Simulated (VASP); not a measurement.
# Li2Nb with vdW-DF-cx: from relaxation to properties, part 2 of 5

Aim: relax Li2Nb, then compute properties on the relaxed cell. The cell is generated by rule, not measured, and may not be a known phase.

VASP 6.6.1, plane waves and PAW; the level of theory is named at each step.

Still holding for the runs below: This run has no spin polarisation. Its electron count is odd, so without a moment it is a metal by construction. The k-mesh is coarse for a metal.

So far. Step 2 (Full relaxation (vdW-DF-cx)): It ends with forces that vanish by symmetry and a pressure of -0.04 GPa. The relaxed cell has a = 5.059, c = 2.420 Å (conventional setting).

### 3. Second relaxation

Level of this step: vdW-DF-cx; plane waves and PAW (Li_sv, Nb_sv); invented cell (VASP).

A relaxation keeps the plane waves of the cell it began with, so it is repeated from the new cell, on a basis made for it. The mesh changes with the cell too.

INCAR reads:

```
SYSTEM = Li2Nb
PREC = Accurate
ENCUT = 650
EDIFF = 1E-06
NELM = 100
ISMEAR = -1
SIGMA = 0.05
LREAL = .FALSE.
ALGO = Normal
GGA = CX
AGGAC = 0
LUSE_VDW = .TRUE.
LASPH = .TRUE.
LORBIT = 11
LWAVE = .FALSE.
LCHARG = .FALSE.
IBRION = 2
NSW = 60
ISIF = 3
EDIFFG = -0.01
```

POSCAR reads:

```
Li2Nb
1.0
    5.0587660320     -0.0000000013      0.0000000000
   -2.5293830231      4.3810198967      0.0000000000
    0.0000000000      0.0000000000      2.4202133126
Li Nb
2 1
Direct
    0.3333333300      0.6666666700      0.5000000000
    0.6666666700      0.3333333300      0.5000000000
    0.0000000000      0.0000000000      0.5000000000
```

KPOINTS reads:

```
Automatic mesh
0
Gamma
5 5 8
0 0 0
```

Potentials, in the order of the species: Li_sv and Nb_sv (PBE family, release 64).

The run is started by

```console
> mpirun -np 1 vasp_std
```

The program printed:

```text
[banner, memory and clock lines left out]
running    1 mpi-ranks, on    1 nodes
 distrk:  each k-point on    1 cores,    1 groups
 distr:  one band on    1 cores,    1 groups

 POSCAR found type information on POSCAR LiNb
 POSCAR found :  2 types and       3 ions
 [... a notice as in an earlier step ...]

 [... a notice as in an earlier step ...]

 LDA part: xc-table for (Slater+PW92), standard interpolation
 POSCAR, INCAR and KPOINTS ok, starting setup
 FFT: planning ... GRIDC
 FFT: planning ... GRID_SOFT
 FFT: planning ... GRID
 WAVECAR not read
 entering main loop
       N       E                     dE             d eps       ncg     rms          rms(c)
DAV:   1     0.171903286657E+03    0.17190E+03   -0.10842E+04   650   0.169E+03
DAV:   2     0.115489797212E+02   -0.16035E+03   -0.15668E+03   770   0.493E+02
DAV:   3    -0.728509545619E+01   -0.18834E+02   -0.18619E+02  1280   0.104E+02
DAV:   4    -0.825776154251E+01   -0.97267E+00   -0.95492E+00   834   0.289E+01
DAV:   5    -0.834867864865E+01   -0.90917E-01   -0.90829E-01  1225   0.775E+00    0.659E+00
DAV:   6    -0.776565791868E+01    0.58302E+00   -0.33429E+00  1107   0.129E+01    0.200E+00
DAV:   7    -0.773254606711E+01    0.33112E-01   -0.20679E-01   881   0.313E+00    0.127E+00
DAV:   8    -0.772741727888E+01    0.51288E-02   -0.55511E-02  1148   0.246E+00    0.356E-01
DAV:   9    -0.772831870728E+01   -0.90143E-03   -0.69277E-03  1008   0.783E-01    0.127E-01
DAV:  10    -0.772833558974E+01   -0.16882E-04   -0.98953E-04  1033   0.264E-01    0.353E-02
DAV:  11    -0.772833301743E+01    0.25723E-05   -0.97544E-05  1094   0.682E-02    0.913E-03
DAV:  12    -0.772833312348E+01   -0.10604E-06   -0.74123E-06   905   0.290E-02
   1 F= -.77283331E+01 E0= -.77186856E+01  d E =-.772833E+01
 curvature:   0.00 expect dE= 0.000E+00 dE for cont linesearch  0.000E+00
 trial: gam= 0.00000 g(F)=  0.135E-44 g(S)=  0.790E-02 ort = 0.000E+00 (trialstep = 0.100E+01)
 search vector abs. value=  0.790E-02
 bond charge predicted
       N       E                     dE             d eps       ncg     rms          rms(c)
DAV:   1    -0.775393950612E+01   -0.25606E-01   -0.11938E+00   695   0.140E+01    0.110E+00
DAV:   2    -0.773598347277E+01    0.17956E-01   -0.52915E-02   878   0.268E+00    0.538E-01
DAV:   3    -0.772996829676E+01    0.60152E-02   -0.23821E-02  1055   0.156E+00    0.199E-01
DAV:   4    -0.773012849881E+01   -0.16020E-03   -0.11645E-03   822   0.337E-01    0.108E-01
DAV:   5    -0.773026762852E+01   -0.13913E-03   -0.41421E-04  1197   0.158E-01    0.345E-02
DAV:   6    -0.773027557910E+01   -0.79506E-05   -0.19825E-05   792   0.497E-02    0.107E-02
DAV:   7    -0.773027562184E+01   -0.42735E-07   -0.35610E-06   790   0.205E-02
   2 F= -.77302756E+01 E0= -.77207901E+01  d E =-.194250E-02
 trial-energy change:   -0.001942  1 .order   -0.001865   -0.007900    0.004169
 step:   0.6631(harm=  0.6546)  dis= 0.00000  next Energy=    -7.730975 (dE=-0.264E-02)
 bond charge predicted
       N       E                     dE             d eps       ncg     rms          rms(c)
DAV:   1    -0.773374194782E+01   -0.34664E-02   -0.13679E-01   700   0.471E+00    0.372E-01
DAV:   2    -0.773164076752E+01    0.21012E-02   -0.61361E-03   855   0.915E-01    0.183E-01
DAV:   3    -0.773096500391E+01    0.67576E-03   -0.28962E-03  1064   0.540E-01    0.685E-02
DAV:   4    -0.773097628949E+01   -0.11286E-04   -0.13381E-04   818   0.116E-01    0.371E-02
DAV:   5    -0.773098843792E+01   -0.12148E-04   -0.38061E-05  1195   0.489E-02    0.150E-02
DAV:   6    -0.773098936232E+01   -0.92440E-06   -0.35010E-06   709   0.200E-02
   3 F= -.77309894E+01 E0= -.77214883E+01  d E =-.265624E-02
 curvature:  -0.33 expect dE=-0.968E-05 dE for cont linesearch -0.491E-08
 trial: gam= 0.00512 g(F)=  0.105E-43 g(S)=  0.296E-04 ort =-0.109E-04 (trialstep = 0.933E+00)
 search vector abs. value=  0.297E-04
 reached required accuracy - stopping structural energy minimisation
```

Wall time 3.2 min (1 MPI rank of Intel Xeon Platinum 8488C (Sapphire Rapids), shared host); peak memory 0.41 GiB.

Parts of OUTCAR (step 3):

```text
  LATTYP: Found a hexagonal cell.
 ALAT       =     5.0587660320
 C/A-ratio  =     0.4784196971

The static configuration has the point symmetry D_6h.

 Found     25 irreducible k-points:

   k-points           NKPTS =     25   k-points in BZ     NKDIM =     25   number of bands    NBANDS=     13

   dimension x,y,z NGX =    42 NGY =   42 NGZ =   20
   dimension x,y,z NGXF=    84 NGYF=   84 NGZF=   40

   ENCUT  =  650.0 eV  47.77 Ry    6.91 a.u.  10.52 10.52  5.03*2*pi/ulx,y,z

   NELECT =      19.0000    total number of electrons

 E-fermi :   4.2603

 k-point     1 :       0.0000    0.0000    0.0000
  band No.  band energies     occupation
    ...
      6     -24.7498      2.00000
      7      -0.0896      2.00000
      8       1.4326      2.00000
      9       2.5129      2.00000
     10       2.5129      2.00000
     11       6.7368      0.00000
     12       6.7368      0.00000
     13       9.4658      0.00000

 k-point     2 :       0.2000    0.0000    0.0000
  band No.  band energies     occupation
    ...
      6     -24.7498      2.00000
      7       0.1723      2.00000
      8       1.4420      2.00000
      9       2.4845      2.00000
     10       2.7660      2.00000
     11       5.4011      0.00000
     12       5.9518      0.00000
     13       9.4563      0.00000

Total vdW correction in eV:      3.2191397

  Total        0.0298698      0.0298698      0.0074794     -0.0000000     -0.0000000      0.0000000
  in kB        0.8974118      0.8974118      0.2247131     -0.0000000     -0.0000000      0.0000000
  external PRESSURE =       0.6731789 kB  Pullay stress =       0.0000000 kB

  energy-cutoff  :      650.00
  volume of cell :       53.33
      direct lattice vectors                 reciprocal lattice vectors
     5.062833424 -0.000000001  0.000000000     0.197517855  0.114036987 -0.000000000
    -2.531416719  4.384542362 -0.000000000     0.000000000  0.228073974  0.000000000
     0.000000000 -0.000000000  2.402335029     0.000000000  0.000000000  0.416261674

 POSITION                                       TOTAL-FORCE (eV/Angst)
 -----------------------------------------------------------------------------------
     -0.00000      2.92303      1.20117        -0.000000     -0.000000      0.000000
      2.53142      1.46151      1.20117         0.000000      0.000000     -0.000000
      0.00000     -0.00000      1.20117         0.000000     -0.000000      0.000000
 -----------------------------------------------------------------------------------
    total drift:                                0.000000      0.000000     -0.000000

  FREE ENERGIE OF THE ION-ELECTRON SYSTEM (eV)
  ---------------------------------------------------
  free  energy   TOTEN  =        -7.7309893623 eV

  energy  without entropy=       -7.7119871984  energy(sigma->0) =       -7.72148828

Total vdW correction in eV:      3.2191728

 total charge
# of ion       s       p       d       tot
------------------------------------------
    1        2.034   0.041   0.000   2.075
    2        2.034   0.041   0.000   2.075
    3        2.220   5.938   2.687  10.845
--------------------------------------------------
tot          6.288   6.020   2.687  14.995

[... 2 parts as in an earlier step ...]

[... 7 further parts left out ...]
```

The steps of the relaxation:

```
step  energy less that of the first step (eV)  largest force (eV/Å)  pressure (GPa)  volume (Å³)
   1                                   0.0000                0.0000           -0.54        53.64
   2                                  -0.0019                0.0000            0.37        53.17
   3                                  -0.0027                0.0000            0.07        53.33
```

```
conventional cell, symmetrised  before  after  change
                         a (Å)   5.059  5.063  +0.1 %
                         b (Å)   5.059  5.063  +0.1 %
                         c (Å)   2.420  2.402  -0.7 %
              volume (Å³/atom)   17.88  17.78  -0.6 %
```

The relaxed structure:

```
Li Nb
1.0
     5.06283    0.00000    0.00000
    -2.53142    4.38454    0.00000
     0.00000    0.00000    2.40234
Li Nb
2 1
Direct
  0.33333 0.66667 0.50000
  0.66667 0.33333 0.50000
  0.00000 0.00000 0.50000
```

This step gave:

| Property | Result |
| --- | --- |
| irreducible k-points | 25 |
| free energy (TOTEN) | -7.731 eV |
| energy at zero smearing | -7.721 eV |
| Fermi energy | 4.260 eV |
| pressure | 0.06732 GPa |
| SCF cycles over all ionic steps | 25 |

It ends with forces that vanish by symmetry and a pressure of 0.07 GPa.

### 4. Density, ELF and potential (vdW-DF-cx)

A single point on the relaxed cell gives a clean self-consistent state, with density, ELF and potential written out.

INCAR, as its differences from that of step 3:

```diff
@@ -15,6 +15,5 @@
 LWAVE = .FALSE.
-LCHARG = .FALSE.
-IBRION = 2
-NSW = 60
-ISIF = 3
-EDIFFG = -0.01
+LCHARG = .TRUE.
+ISIF = 2
+LELF = .TRUE.
+LVHAR = .TRUE.
```

POSCAR reads:

```
Li2Nb
1.0
    5.0628334241     -0.0000000013      0.0000000000
   -2.5314167192      4.3845423616      0.0000000000
    0.0000000000      0.0000000000      2.4023350291
Li Nb
2 1
Direct
    0.3333333300      0.6666666700      0.5000000000
    0.6666666700      0.3333333300      0.5000000000
    0.0000000000      0.0000000000      0.5000000000
```

KPOINTS is that of step 3.

The run is started by

```console
> mpirun -np 1 vasp_std
```

The program printed:

```text
[... set-up lines as in an earlier step ...]
 entering main loop
       N       E                     dE             d eps       ncg     rms          rms(c)
DAV:   1     0.178057140923E+03    0.17806E+03   -0.11044E+04   650   0.171E+03
DAV:   2     0.125143701920E+02   -0.16554E+03   -0.16176E+03   763   0.511E+02
DAV:   3    -0.663251930404E+01   -0.19147E+02   -0.18683E+02  1233   0.107E+02
DAV:   4    -0.822794616836E+01   -0.15954E+01   -0.15670E+01   921   0.335E+01
DAV:   5    -0.832602019021E+01   -0.98074E-01   -0.97984E-01  1160   0.779E+00    0.669E+00
DAV:   6    -0.777001116903E+01    0.55601E+00   -0.30904E+00  1103   0.127E+01    0.208E+00
DAV:   7    -0.773513624529E+01    0.34875E-01   -0.18535E-01   869   0.302E+00    0.132E+00
DAV:   8    -0.772964852349E+01    0.54877E-02   -0.55219E-02  1138   0.250E+00    0.366E-01
DAV:   9    -0.773055212311E+01   -0.90360E-03   -0.63235E-03   990   0.758E-01    0.128E-01
DAV:  10    -0.773059939539E+01   -0.47272E-04   -0.95081E-04   986   0.273E-01    0.316E-02
DAV:  11    -0.773059784868E+01    0.15467E-05   -0.89966E-05  1129   0.662E-02    0.111E-02
DAV:  12    -0.773059849458E+01   -0.64590E-06   -0.61913E-06   893   0.299E-02
   1 F= -.77305985E+01 E0= -.77210985E+01  d E =-.189999E-01
```

The job ended after 69 s (1 MPI rank; peak memory 0.41 GiB).

From OUTCAR (step 4):

```text
  LATTYP: Found a hexagonal cell.
 ALAT       =     5.0628334241
 C/A-ratio  =     0.4745040628

The static configuration has the point symmetry D_6h.

 Found     25 irreducible k-points:

   ENCUT  =  650.0 eV  47.77 Ry    6.91 a.u.  10.52 10.52  4.99*2*pi/ulx,y,z

   NELECT =      19.0000    total number of electrons

 E-fermi :   4.2605

 k-point     1 :       0.0000    0.0000    0.0000
  band No.  band energies     occupation
    ...
      6     -24.7495      2.00000
      7      -0.0894      2.00000
      8       1.4329      2.00000
      9       2.5129      2.00000
     10       2.5129      2.00000
     11       6.7369      0.00000
     12       6.7369      0.00000
     13       9.6315      0.00000

 k-point     2 :       0.2000    0.0000    0.0000
  band No.  band energies     occupation
    ...
      6     -24.7495      2.00000
      7       0.1725      2.00000
      8       1.4423      2.00000
      9       2.4845      2.00000
     10       2.7661      2.00000
     11       5.4012      0.00000
     12       5.9518      0.00000
     13       9.4612      0.00000

Total vdW correction in eV:      3.2191190

  Total        0.0266073      0.0266073      0.0109042     -0.0000000     -0.0000000      0.0000000
  in kB        0.7993907      0.7993907      0.3276059     -0.0000000     -0.0000000      0.0000000
  external PRESSURE =       0.6421291 kB  Pullay stress =       0.0000000 kB

  energy-cutoff  :      650.00
  volume of cell :       53.33
      direct lattice vectors                 reciprocal lattice vectors
     5.062833424 -0.000000001  0.000000000     0.197517855  0.114036987  0.000000000
    -2.531416719  4.384542362  0.000000000     0.000000000  0.228073974  0.000000000
     0.000000000  0.000000000  2.402335029     0.000000000  0.000000000  0.416261674

 POSITION                                       TOTAL-FORCE (eV/Angst)
 -----------------------------------------------------------------------------------
     -0.00000      2.92303      1.20117        -0.000000     -0.000000     -0.000000
      2.53142      1.46151      1.20117         0.000000      0.000000      0.000000
      0.00000      0.00000      1.20117         0.000000      0.000000      0.000000
 -----------------------------------------------------------------------------------
    total drift:                                0.000000      0.000000     -0.000000

  FREE ENERGIE OF THE ION-ELECTRON SYSTEM (eV)
  ---------------------------------------------------
  free  energy   TOTEN  =        -7.7305984946 eV

  energy  without entropy=       -7.7115985528  energy(sigma->0) =       -7.72109852

Total vdW correction in eV:      3.2191677

[... 5 parts as in an earlier step ...]

[... 6 further parts left out ...]
```

Numbers from this step:

```yaml
scf_cycles: 12
fermi_energy: 4.261 eV
pressure: 0.06421 GPa
```

Valence electrons inside each PAW sphere by angular momentum. Sphere charges, by row:

```
atom  s (e)  p (e)  d (e)  tot (e)
 Li1  2.034  0.041      0    2.075
 Li2  2.034  0.041      0    2.075
 Nb3   2.22  5.938  2.687    10.85
```

Electrostatic potential energy in the ab plane at fractional z = 0.500, with atoms of Li and Nb within 0.2 Å of it. With pseudopotentials it is smooth inside the atoms' cores, unlike the true potential.

Values in eV, 14 rows by 14 columns, each cell a mean:
```
-64 -52 -20  -3   1   1   1   1   2   0  -5 -27 -58 -64
-48 -23  -5   0   0  -1  -2  -1   0  -1  -6 -28 -52 -58
-14  -4  -1  -1  -5 -10  -8  -3   0  -1  -4 -16 -28 -27
 -1   0  -1  -6 -26 -39 -18  -3   0   0  -2  -4  -6  -5
  1   1  -3 -19 -51 -46 -12  -2   1   1   0  -1  -1   0
  2   0  -4 -20 -33 -17  -3   1   2   1   0   0   0   2
  2   0  -3  -6  -6  -3   1   2   1  -2  -3  -3  -1   1
  2   1  -1  -1   0   1   2   1  -3 -12 -18  -8  -2   1
  2   1   0   0   1   2   1  -3 -17 -46 -39 -10  -1   1
  0  -2  -3  -2   0   1   0  -6 -33 -51 -26  -5   0   1
-10 -16 -14  -6  -2   0  -1  -6 -20 -19  -6  -1   0  -3
-40 -47 -35 -14  -3   0  -1  -3  -4  -3  -1  -1  -5 -20
-63 -63 -47 -16  -2   1   1   0   0   1   0  -4 -23 -52
-64 -63 -40 -10   0   2   2   2   2   1  -1 -14 -48 -64
```
Columns run along a (5.1 Å; values clipped at the 3rd and 97th percentile), rows up along b (5.1 Å). Atoms in or near the plane, at fractional coordinates: Li at (0.33, 0.67), Li at (0.67, 0.33), Nb at (0.00, 0.00).

Valence density in the ab plane at fractional z = 0.500, with atoms of Li and Nb within 0.2 Å of it. It is the smooth field of the valence electrons, not physical close to the nuclei.

Values in e/Å³, 14 rows by 14 columns, each cell a mean:
```
5.6 2.8 0.7 0.2 0.1 0.1 0.1 0.1 0.1 0.1 0.2 1.0 3.5 6.0
2.4 0.8 0.2 0.1 0.1 0.1 0.1 0.1 0.1 0.1 0.3 1.0 2.6 3.5
0.5 0.2 0.1 0.1 0.2 0.5 0.3 0.1 0.1 0.1 0.2 0.6 1.0 1.0
0.2 0.1 0.1 0.3 2.4 4.2 1.0 0.1 0.1 0.1 0.2 0.2 0.3 0.2
0.1 0.1 0.1 1.3 6.6 5.7 0.6 0.1 0.1 0.1 0.1 0.1 0.1 0.1
0.1 0.1 0.1 1.3 3.1 1.2 0.1 0.1 0.1 0.1 0.1 0.1 0.1 0.1
0.1 0.1 0.1 0.2 0.2 0.1 0.1 0.1 0.1 0.1 0.1 0.1 0.1 0.1
0.1 0.1 0.1 0.1 0.1 0.1 0.1 0.1 0.1 0.6 1.0 0.3 0.1 0.1
0.1 0.1 0.1 0.1 0.1 0.1 0.1 0.1 1.2 5.7 4.2 0.5 0.1 0.1
0.1 0.2 0.2 0.2 0.1 0.1 0.1 0.2 3.1 6.6 2.4 0.2 0.1 0.1
0.4 0.6 0.5 0.3 0.2 0.1 0.1 0.2 1.3 1.3 0.3 0.1 0.1 0.2
1.8 2.2 1.4 0.5 0.2 0.1 0.1 0.1 0.1 0.1 0.1 0.1 0.2 0.7
4.9 4.5 2.2 0.6 0.2 0.1 0.1 0.1 0.1 0.1 0.1 0.2 0.8 2.8
7.0 4.9 1.8 0.4 0.1 0.1 0.1 0.1 0.1 0.1 0.2 0.5 2.4 5.6
```
Columns run along a (5.1 Å), rows up along b (5.1 Å). Atoms in or near the plane, at fractional coordinates: Li at (0.33, 0.67), Li at (0.67, 0.33), Nb at (0.00, 0.00).

ELF in the ab plane at fractional z = 0.500, with atoms of Li and Nb within 0.2 Å of it. It is the smooth field of the valence electrons, not physical close to the nuclei.

Values in units of 1e-1, 14 rows by 14 columns, each cell a mean:
```
7.2 6.7 3.5 1.8 3.3 4.1 3.5 3.8 4.2 2.9 1.8 4.4 7.1 7.2
6.4 3.8 1.8 2.4 2.4 1.1 0.6 1.3 2.9 2.2 1.8 4.6 6.8 7.1
2.8 1.8 2.3 1.6 0.6 1.4 0.6 0.4 2.2 2.1 1.6 3.0 4.6 4.4
2.0 2.8 1.8 0.8 5.2 8.4 3.2 0.4 2.6 2.7 1.8 1.6 1.8 1.8
3.9 3.2 0.7 3.6 9.5 9.0 1.9 1.1 3.9 3.7 2.7 2.1 2.2 2.9
4.7 2.2 0.3 3.8 7.4 3.3 0.5 3.1 4.7 3.9 2.6 2.2 2.9 4.2
4.5 2.0 0.4 0.3 0.4 0.6 2.6 4.4 3.1 1.1 0.4 0.4 1.3 3.8
4.7 3.3 1.6 1.2 1.9 3.6 4.7 2.6 0.5 1.9 3.2 0.6 0.6 3.5
4.3 3.3 2.6 2.7 3.5 4.4 3.6 0.6 3.3 9.0 8.4 1.4 1.1 4.1
2.3 1.8 1.7 1.8 2.5 3.5 1.9 0.4 7.4 9.5 5.2 0.6 2.4 3.3
2.2 3.0 2.7 1.8 1.8 2.7 1.2 0.3 3.8 3.6 0.8 1.6 2.4 1.8
5.8 6.4 5.4 2.7 1.7 2.6 1.6 0.4 0.3 0.7 1.8 2.3 1.8 3.5
7.2 7.2 6.4 3.0 1.8 3.3 3.3 2.0 2.2 3.2 2.8 1.8 3.8 6.7
7.2 7.2 5.8 2.2 2.3 4.3 4.7 4.5 4.7 3.9 2.0 2.8 6.4 7.2
```
Columns run along a (5.1 Å), rows up along b (5.1 Å). Atoms in or near the plane, at fractional coordinates: Li at (0.33, 0.67), Li at (0.67, 0.33), Nb at (0.00, 0.00).

In this run the pressure is 0.06 GPa, small enough to go on.

(Part 2 of 5 ends here.)

[Lines on the potential files, build, host, timing and source positions are cut from VASP's logs without a mark.]

[Logs are printed without paths, hosts, clocks, repeated set-up lines and the standing remarks that a program may print on its own settings, such as how far it seeks lower states.]

[Hosts, paths, dates, database ids (printed as entryN), source tags and the programs' standing remarks are cut or masked in the printed files.]

[A measured line is paired with the nearest computed mode of its activity, which favours agreement.]

[In band tables of VASP the shares of atoms and orbitals are scaled to a sum of 1 inside the atoms' spheres.]
